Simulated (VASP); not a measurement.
# Zr2SeS3 in VASP: single point with PBE

Aim: the single point of Zr2SeS3 with PBE.

Program: VASP 6.6.1. These are calculated values, not measurements. Logs are shortened: lines on timing, memory, paths and dates and some standing lists are left out, and cuts for length are marked.

## (1) The cell of the first run

The cell holds a slab with vacuum, 6 atoms: a = 3.673 Å, b = 3.673 Å, c = 40.800 Å, α = 90.00°, β = 90.00°, γ = 120.00°.

## (2) Single point, PBE

The input, INCAR:

```
SYSTEM = Zr2SeS3
PREC = Accurate
ENCUT = 520
EDIFF = 1E-6
ISMEAR = 0
SIGMA = 0.01
LREAL = .False.
LASPH = .True.
NELM = 80
ALGO = Normal
ISIF = 2
LWAVE = .False.
LCHARG = .True.
LDIPOL = .True.
IDIPOL = 3
DIPOL = 0.5 0.5 0.499
GGA = PE
LELF = .True.
LVHAR = .True.
LVACPOTAV = .True.
NBANDS = 33
LUSENCCL = .False.
```

The input, KPOINTS:

```
regular mesh
0
Gamma
  6 6 1
  0 0 0
```

The input, POSCAR:

```
Zr2SeS3
1.0
    3.6731314338      0.0000000000      0.0000000000
   -1.8365657169      3.1810251331      0.0000000000
    0.0000000000      0.0000000000     40.8000000000
Zr S Se
2 3 1
Direct
    0.0000000000      0.0000000000      0.4275101801
    0.0000000000      0.0000000000      0.5732070172
    0.3333333333      0.6666666667      0.4629229457
    0.6666666667      0.3333333333      0.3920866875
    0.3333333333      0.6666666667      0.6079133125
    0.6666666667      0.3333333333      0.5327323062
```

Potentials or basis: VASP PAW PBE potentials, release 64 (Zr_sv, S, Se).

On the command line:

```console
> cat potpaw_PBE.64/Zr_sv/POTCAR potpaw_PBE.64/S/POTCAR potpaw_PBE.64/Se/POTCAR > POTCAR
> mpirun -np 1 vasp_std > vasp.out
```

OUTCAR:

```text
SYSTEM = Zr2SeS3
   PREC = Accurate
   ENCUT = 520
   EDIFF = 1E-6
   ISMEAR = 0
   LREAL = .False.
   LASPH = .True.
   NELM = 80
   ISIF = 2
   GGA = PE

 ion  position               nearest neighbor table
   1  0.000  0.000  0.428-   3 2.57   3 2.57   3 2.57   4 2.57   4 2.57   4 2.57
   2  0.000  0.000  0.573-   5 2.55   5 2.55   5 2.55   6 2.69   6 2.69   6 2.69
   3  0.333  0.667  0.463-   1 2.57   1 2.57   1 2.57
   4  0.667  0.333  0.392-   1 2.57   1 2.57   1 2.57
   5  0.333  0.667  0.608-   2 2.55   2 2.55   2 2.55
   6  0.667  0.333  0.533-   2 2.69   2 2.69   2 2.69

  LATTYP: Found a hexagonal cell.
 ALAT       =     3.6731314338
 C/A-ratio  =    11.1076885582

  Lattice vectors:

 A1 = (   3.6731314338,   0.0000000000,   0.0000000000)
 A2 = (  -1.8365657169,   3.1810251331,   0.0000000000)
 A3 = (   0.0000000000,   0.0000000000,  40.8000000000)

Analysis of symmetry for initial positions (statically):
=====================================================================
 Subroutine PRICEL returns:
 Original cell was already a primitive cell.

 Routine SETGRP: Setting up the symmetry group for a
 hexagonal supercell.

 Subroutine GETGRP returns: Found  6 space group operations
 (whereof  6 operations were pure point group operations)
 out of a pool of 24 trial point group operations.

The static configuration has the point symmetry C_3v.

Analysis of symmetry for dynamics (positions and initial velocities):
=====================================================================
 Subroutine PRICEL returns:
 Original cell was already a primitive cell.

 Routine SETGRP: Setting up the symmetry group for a
 hexagonal supercell.

 Subroutine GETGRP returns: Found  6 space group operations
 (whereof  6 operations were pure point group operations)
 out of a pool of 24 trial point group operations.

The dynamic configuration has the point symmetry C_3v.

 Subroutine INISYM returns: Found  6 space group operations
 (whereof  6 operations are pure point group operations),
 and found     1 'primitive' translations

----------------------------------------------------------------------------------------

                                     Primitive cell

  volume of cell :     476.7204

  direct lattice vectors                    reciprocal lattice vectors
     3.673131434  0.000000000  0.000000000     0.272247269  0.157182034 -0.000000000
    -1.836565717  3.181025133  0.000000000     0.000000000  0.314364068  0.000000000
     0.000000000  0.000000000 40.800000000     0.000000000 -0.000000000  0.024509804

  length of vectors
     3.673131434  3.673131434 40.800000000     0.314364068  0.314364068  0.024509804

  position of ions in fractional coordinates (direct lattice)
     0.000000000  0.000000000  0.427510180
     0.000000000  0.000000000  0.573207017
     0.333333333  0.666666667  0.462922946
     0.666666667  0.333333333  0.392086687
     0.333333333  0.666666667  0.607913313
     0.666666667  0.333333333  0.532732306

  ion indices of the primitive-cell ions
   primitive index   ion index
                 1           1
                 2           2
                 3           3
                 4           4
                 5           5
                 6           6

----------------------------------------------------------------------------------------

 KPOINTS: regular mesh

Automatic generation of k-mesh.
 Grid dimensions read from file:
 generate k-points for:    6    6    1

 Generating k-lattice:

  Cartesian coordinates                     Fractional coordinates (reciprocal lattice)
     0.045374545  0.026197006 -0.000000000     0.166666667  0.000000000  0.000000000
     0.000000000  0.052394011  0.000000000     0.000000000  0.166666667  0.000000000
     0.000000000 -0.000000000  0.024509804     0.000000000  0.000000000  1.000000000

  Length of vectors
     0.052394011  0.052394011  0.024509804

  Shift w.r.t. Gamma in fractional coordinates (k-lattice)
     0.000000000  0.000000000  0.000000000

 Subroutine IBZKPT returns following result:
 ===========================================

 Found      7 irreducible k-points:

 Following reciprocal coordinates:
            Coordinates               Weight
  0.000000  0.000000  0.000000      1.000000
  0.166667  0.000000  0.000000      6.000000
  0.333333  0.000000  0.000000      6.000000
  0.500000  0.000000  0.000000      3.000000
  0.166667  0.166667  0.000000      6.000000
  0.333333  0.166667  0.000000     12.000000
  0.333333  0.333333  0.000000      2.000000
   k-points           NKPTS =      7   k-points in BZ     NKDIM =      7   number of bands    NBANDS=     33
   number of dos      NEDOS =    301   number of ions     NIONS =      6
   total plane-waves  NPLWV = 250880
   dimension x,y,z NGX =    28 NGY =   28 NGZ =  320
   dimension x,y,z NGXF=    56 NGYF=   56 NGZF=  640
   ions per type =               2   3   1
   NGX,Y,Z   is equivalent  to a cutoff of  12.67, 12.67, 13.04 a.u.
   NGXF,Y,Z  is equivalent  to a cutoff of  25.35, 25.35, 26.08 a.u.
 SYSTEM =  Zr2SeS3
   PREC   = accura    normal or accurate (medium, high low for compatibility)
   ISTART =      0    job   : 0-new  1-cont  2-samecut
   ICHARG =      2    charge: 1-file 2-atom 10-const
   ISPIN  =      1    spin polarized calculation?
   LNONCOLLINEAR =      F non collinear calculations
   LSORBIT =      F    spin-orbit coupling
   LASPH  =      T    aspherical Exc in radial PAW
   ENCUT  =  520.0 eV  38.22 Ry    6.18 a.u.   6.83  6.83 75.86*2*pi/ulx,y,z
   NELM   =     80;   NELMIN=  2; NELMDL= -5     # of ELM steps
   EDIFF  = 0.1E-05   stopping-criterion for ELM
   LREAL  =      F    real-space projection
   EDIFFG = 0.1E-04   stopping-criterion for IOM
   NSW    =      0    number of steps for IOM
   IBRION =     -1    ionic relax: 0-MD 1-quasi-New 2-CG
   NFREE  =      0    steps in history (QN), initial steepest desc. (CG)
   ISIF   =      2    stress and relaxation
   ISYM   =      2    0-nonsym 1-usesym 2-fastsym
   POTIM  = 0.5000    time-step for ionic-motion
   TEBEG  =    0.0;   TEEND  =   0.0 temperature during run
   PSTRESS=    0.0 pullay stress
   NELECT =      48.0000    total number of electrons
   NUPDOWN=      -1.0000    fix difference up-down
   EMIN   =  10.00;   EMAX   =-10.00  energy-range for DOS
   EFERMI =   0.00;   METHOD = LEGACY
   ISMEAR =     0;   SIGMA  =   0.01  broadening in eV -4-tet -1-fermi 0-gaus
   EFERMI_NEDOS =   21; number of points for ismear=-14 and -15
   IALGO  =     38    algorithm
   IMIX   =      4    mixing-type and parameters
     AMIX     =   0.40;   BMIX     =  1.00
     AMIX_MAG =   1.60;   BMIX_MAG =  1.00
  volume/ion in A,a.u.               =      79.45       536.18
  Fermi-wavevector in a.u.,A,eV,Ry     =   0.761612  1.439239  7.892106  0.580053
  Thomas-Fermi vector in A             =   1.860891
   LORBIT       =      0    0 simple, 1 ext, 2 COOP (PROOUT), +10 PAW based schemes
   GGA     = PE    functional components
   LHFCALC =     F    Hartree Fock is set to
   AEXX    =    0.0000 exact exchange contribution
   IVDW    =     0    specifies the selected vdW correction
   LEPSILON=     F    determine dielectric tensor
   LRPA    =     F    only Hartree local field effects (RPA)
 non-spin polarized calculation
 Gauss-broadening in eV      SIGMA  =   0.01
  energy-cutoff  :      520.00
  volume of cell :      476.72
 maximum number of plane-waves:     12886
 NGX is ok and might be reduce to    28
   NGX = 13   NGY = 13   NGZ =151

 dipolmoment           0.000000      0.000000      0.000034 electrons x Angstroem

 number of electron      47.9999999 magnetization

 dipolmoment           0.000000      0.000000     -0.001456 electrons x Angstroem

 Free energy of the ion-electron system (eV)
  ---------------------------------------------------
  ext. energy  EPLUGINS =         0.00000000
  ---------------------------------------------------
  free energy    TOTEN  =       -41.85377392 eV

  energy without entropy =      -41.85377392  energy(sigma->0) =      -41.85377392

 E-fermi :  -2.5347     XC(G=0):  -3.0457

 val. band max:       -2.6389494355   @ k =   0.0000   0.0000   0.0000
 cond. band min:      -2.1510792213   @ k =   0.5000   0.0000   0.0000
 fundamental gap:      0.4878702142
 Fermi energy:        -2.5347435033

 k-point     1 :       0.0000    0.0000    0.0000
  band No.  band energies     occupation
      1     -52.1648      2.00000
      2     -51.8967      2.00000
      3     -30.2300      2.00000
      4     -30.0732      2.00000
      5     -30.0732      2.00000
      6     -29.9664      2.00000
[... 25 lines left out ...]
     32       1.8551      0.00000
     33       2.1487      0.00000

 k-point     2 :       0.1667    0.0000    0.0000
  band No.  band energies     occupation
      1     -52.1602      2.00000
      2     -51.8920      2.00000
      3     -30.2160      2.00000
      4     -30.1390      2.00000
      5     -30.0874      2.00000
      6     -29.9519      2.00000
[... 25 lines left out ...]
     32       1.3764      0.00000
     33       1.7263      0.00000

 k-point     3 :       0.3333    0.0000    0.0000
  band No.  band energies     occupation
      1     -52.1509      2.00000
      2     -51.8827      2.00000
      3     -30.2684      2.00000
      4     -30.1865      2.00000
      5     -30.1155      2.00000
      6     -30.0121      2.00000
[... 25 lines left out ...]
     32       1.9375      0.00000
     33       2.3074      0.00000

 k-point     4 :       0.5000    0.0000    0.0000
  band No.  band energies     occupation
      1     -52.1462      2.00000
      2     -51.8780      2.00000
      3     -30.3311      2.00000
      4     -30.1723      2.00000
      5     -30.1295      2.00000
      6     -30.0740      2.00000
[... 25 lines left out ...]
     32       2.4853      0.00000
     33       2.5413      0.00000

 k-point     5 :       0.1667    0.1667    0.0000
  band No.  band energies     occupation
      1     -52.1532      2.00000
      2     -51.8850      2.00000
      3     -30.2233      2.00000
      4     -30.1949      2.00000
      5     -30.1209      2.00000
      6     -29.9678      2.00000
[... 25 lines left out ...]
     32       1.4722      0.00000
     33       1.7230      0.00000

 k-point     6 :       0.3333    0.1667    0.0000
  band No.  band energies     occupation
      1     -52.1462      2.00000
      2     -51.8780      2.00000
      3     -30.2973      2.00000
      4     -30.1740      2.00000
      5     -30.1629      2.00000
      6     -30.0408      2.00000
[... 25 lines left out ...]
     32       1.7709      0.00000
     33       2.6649      0.00000

 k-point     7 :       0.3333    0.3333    0.0000
  band No.  band energies     occupation
      1     -52.1439      2.00000
      2     -51.8757      2.00000
      3     -30.2505      2.00000
      4     -30.2502      2.00000
      5     -30.1659      2.00000
      6     -29.9993      2.00000
[... 25 lines left out ...]
     32       1.9653      0.00000
     33       2.2621      0.00000

------------------------ aborting loop because EDIFF is reached ----------------------------------------

 vacuum level on the upper side and lower side of the slab       (xc-potential included)        -0.105        -0.090

  FORCE on cell =-STRESS in cart. coord.  units (eV):
  Direction    XX          YY          ZZ          XY          YZ          ZX
  --------------------------------------------------------------------------------------
  -------------------------------------------------------------------------------------
  Total        1.9515093      1.9515093      1.3921546      0.0000000      0.0000000      0.0000000
  in kB        6.5586955      6.5586955      4.6787982      0.0000000      0.0000000      0.0000000
  external PRESSURE =       5.9320631 kB  Pullay stress =       0.0000000 kB

 VOLUME and BASIS-vectors are now :
 -----------------------------------------------------------------------------
  energy-cutoff  :      520.00
  volume of cell :      476.72
      direct lattice vectors                 reciprocal lattice vectors
     3.673131434  0.000000000  0.000000000     0.272247269  0.157182034 -0.000000000
    -1.836565717  3.181025133  0.000000000     0.000000000  0.314364068  0.000000000
     0.000000000  0.000000000 40.800000000     0.000000000 -0.000000000  0.024509804

 POSITION                                       TOTAL-FORCE (eV/Angst)
 -----------------------------------------------------------------------------------
      0.00000      0.00000     17.44242        -0.000000      0.000000     -0.086901
      0.00000      0.00000     23.38685        -0.000000      0.000000      0.090678
     -0.00000      2.12068     18.88726         0.000000     -0.000000     -0.023381
      1.83657      1.06034     15.99714         0.000000      0.000000     -0.095104
     -0.00000      2.12068     24.80286         0.000000      0.000000      0.097541
      1.83657      1.06034     21.73548        -0.000000     -0.000000      0.017168
 -----------------------------------------------------------------------------------
    total drift:                               -0.000000     -0.000000      0.000361

  FREE ENERGIE OF THE ION-ELECTRON SYSTEM (eV)
  ---------------------------------------------------
  free  energy   TOTEN  =       -41.8537739235 eV

  energy  without entropy=      -41.8537739235  energy(sigma->0) =      -41.85377392

 vacuum level on the upper side and lower side of the slab         3.120         3.143
```

Wall time 68 s (1 × NVIDIA H100 80GB with 1 thread of AMD EPYC 7R13 (Zen 3), shared host); peak memory 1.5 GiB.

Results:

| Quantity | Value |
| --- | --- |
| Free energy | -41.8538 eV |
| Largest force | 0.098 eV/Å |
| Band gap on the k mesh | 0.49 eV (least direct gap 1.02 eV) |
| Ionisation potential of the upper face | 5.76 eV |

Forces on the atoms (eV/Å):
```
Zr   0.000  0.000 -0.087
Zr   0.000  0.000  0.091
S    0.000  0.000 -0.023
S    0.000  0.000 -0.095
S    0.000  0.000  0.098
Se   0.000  0.000  0.017
```
